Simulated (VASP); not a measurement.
Level of theory: revPBE GGA, VASP's PBE PAW potentials (set 64) (plane waves; VASP 6.6.1).

VASP input:

### INCAR
```
# general
SYSTEM  = Al2Au
PREC    = Accurate
ENCUT   = 300
LREAL   = F
LASPH   = T

# electronic loop
EDIFF   = 1E-6
NELM    = 100
ALGO    = Normal
LMAXMIX = 6

# smearing
ISMEAR  = 0
SIGMA   = 0.1

# functional
GGA     = RE

# ions
ISIF    = 2

# output
LWAVE   = F
LCHARG  = F
```

### POSCAR
```
Al2Au
1
    4.2426410000     0.0000000000     0.0000000000
   -4.2426410000     4.2426410000     0.0000000000
    0.0000000000     0.0000000000    26.5000000000
Al Au
8 4
Direct
  0.5270090000   0.0068850000   0.4150830000
  0.4871950000   0.4975190000   0.4138090000
  0.5073020000   0.5139890000   0.3033550000
  0.5145570000  -0.0039000000   0.3043070000
  0.5055410000  -0.0235960000   0.6443860000
  0.5268050000   0.5046940000   0.6408160000
  0.4633850000   0.4900660000   0.5261420000
  0.5058580000   0.0277200000   0.5295660000
  0.0038940000   0.0016540000   0.4695310000
  0.9483940000   0.4675460000   0.3621260000
  0.0248490000   0.0212610000   0.6960970000
  0.9852120000   0.4961630000   0.5815750000
```

File KPOINTS:
```
K-points
0
G
 2 2 1
```

POTCAR, in this order: Al Au (PBE.64 set). Program: vasp_std.

What VASP printed:

File OSZICAR:
```
       N       E                     dE             d eps       ncg     rms          rms(c)
DAV:   1     0.331367287483E+03    0.33137E+03   -0.19268E+04   328   0.846E+02
DAV:   2    -0.165585102927E+02   -0.34793E+03   -0.33092E+03   431   0.197E+02
DAV:   3    -0.440408005673E+02   -0.27482E+02   -0.27089E+02   392   0.561E+01
DAV:   4    -0.448716608076E+02   -0.83086E+00   -0.82752E+00   440   0.105E+01
DAV:   5    -0.448992175842E+02   -0.27557E-01   -0.27539E-01   455   0.189E+00    0.174E+01
DAV:   6    -0.413822455410E+02    0.35170E+01   -0.42177E+01   406   0.355E+01    0.903E+00
DAV:   7    -0.451549006406E+02   -0.37727E+01   -0.66370E+01   474   0.369E+01    0.110E+01
DAV:   8    -0.399454337852E+02    0.52095E+01   -0.20773E+01   438   0.181E+01    0.377E+00
DAV:   9    -0.401307867717E+02   -0.18535E+00   -0.56832E+00   392   0.899E+00    0.270E+00
DAV:  10    -0.398767392068E+02    0.25405E+00   -0.19334E+00   399   0.570E+00    0.118E+00
DAV:  11    -0.398812843486E+02   -0.45451E-02   -0.31439E-01   424   0.206E+00    0.765E-01
DAV:  12    -0.398761067299E+02    0.51776E-02   -0.28170E-01   408   0.187E+00    0.611E-01
DAV:  13    -0.398665549227E+02    0.95518E-02   -0.77335E-02   392   0.116E+00    0.275E-01
DAV:  14    -0.398661106159E+02    0.44431E-03   -0.11549E-02   400   0.439E-01    0.144E-01
DAV:  15    -0.398656759025E+02    0.43471E-03   -0.29995E-03   400   0.198E-01    0.831E-02
DAV:  16    -0.398654901373E+02    0.18577E-03   -0.46771E-04   416   0.829E-02    0.498E-02
DAV:  17    -0.398652864341E+02    0.20370E-03   -0.38267E-04   392   0.657E-02    0.195E-02
DAV:  18    -0.398652255691E+02    0.60865E-04   -0.48781E-05   400   0.336E-02    0.986E-03
DAV:  19    -0.398651556392E+02    0.69930E-04   -0.41331E-05   376   0.232E-02    0.758E-03
DAV:  20    -0.398651534041E+02    0.22351E-05   -0.12962E-05   336   0.150E-02    0.645E-03
DAV:  21    -0.398651542607E+02   -0.85665E-06   -0.12857E-05   296   0.114E-02    0.378E-03
DAV:  22    -0.398651761278E+02   -0.21867E-04   -0.39723E-06   264   0.633E-03    0.278E-03
DAV:  23    -0.398651918407E+02   -0.15713E-04   -0.78125E-07   280   0.370E-03    0.126E-03
DAV:  24    -0.398652123693E+02   -0.20529E-04   -0.13406E-06   256   0.418E-03    0.116E-03
DAV:  25    -0.398652315855E+02   -0.19216E-04   -0.86896E-07   240   0.279E-03    0.609E-04
DAV:  26    -0.398652386961E+02   -0.71107E-05   -0.20355E-07   232   0.108E-03    0.479E-04
DAV:  27    -0.398652456794E+02   -0.69833E-05   -0.46580E-07   232   0.117E-03    0.186E-04
DAV:  28    -0.398652472936E+02   -0.16142E-05   -0.84480E-08   240   0.495E-04    0.124E-04
DAV:  29    -0.398652476837E+02   -0.39015E-06   -0.15851E-08   208   0.301E-04
   1 F= -.39865248E+02 E0= -.39841431E+02  d E =-.476335E-01
```

### OUTCAR
```
------------------------ aborting loop because EDIFF is reached ----------------------------------------
  FORCE on cell =-STRESS in cart. coord.  units (eV):
  Direction    XX          YY          ZZ          XY          YZ          ZX
  --------------------------------------------------------------------------------------
  Total        0.0842987      0.6169707     12.2983195     -0.1020507      0.7671392     -0.1964753
  in kB        0.2831478      2.0723194     41.3083561     -0.3427742      2.5767147     -0.6599334
  external PRESSURE =      14.5546078 kB  Pullay stress =       0.0000000 kB
  volume of cell :      477.00
      direct lattice vectors                 reciprocal lattice vectors
     4.242641000  0.000000000  0.000000000     0.235702243  0.235702243  0.000000000
    -4.242641000  4.242641000  0.000000000     0.000000000  0.235702243  0.000000000
     0.000000000  0.000000000 26.500000000     0.000000000  0.000000000  0.037735849
 POSITION                                       TOTAL-FORCE (eV/Angst)
 -----------------------------------------------------------------------------------
      2.20670      0.02921     10.99970        -0.444559     -0.900183     -0.104765
     -0.04380      2.11079     10.96594        -0.125829     -0.007082     -0.043458
     -0.02837      2.18067      8.03891         0.027895     -0.083072     -0.725014
     -2.04301      4.22609      8.06414        -0.153379     -0.350129     -0.895023
     -1.99770      4.14253     17.07623        -0.838471      0.071231      0.455689
      0.09381      2.14124     16.98162        -0.263032      0.157547      0.843940
     -0.11320      2.07917     13.94276         0.413786      0.097124      0.032056
      2.02857      0.11761     14.03350         0.282904     -0.744548     -0.507763
      0.00950      0.00702     12.44257         0.009972     -0.141489      0.630567
      2.04007      1.98363      9.59634         0.413055      1.312186     -0.129587
      0.01522      0.09020     18.44657         0.527245     -0.150843     -0.483545
      2.07486      2.10504     15.41174         0.150416      0.739258      0.926903
 -----------------------------------------------------------------------------------
    total drift:                                0.000207     -0.000345     -0.001676
  FREE ENERGIE OF THE ION-ELECTRON SYSTEM (eV)
  ---------------------------------------------------
  free  energy   TOTEN  =       -39.8652476837 eV

  energy  without entropy=      -39.8176141461  energy(sigma->0) =      -39.84143091
```
(Selected blocks of OUTCAR.)

At this cut-off the stress carries a Pulay error, which pulls relaxed volumes low. The cell holds a wide vacuum, so values per volume refer to the whole cell.

The cell is a hypothetical sheet with vacuum, built from a generated structure, with its atoms displaced and not relaxed. The 2×2×1 k-mesh is too coarse for this metal, so the energy, forces and stress aren't converged with k-points.
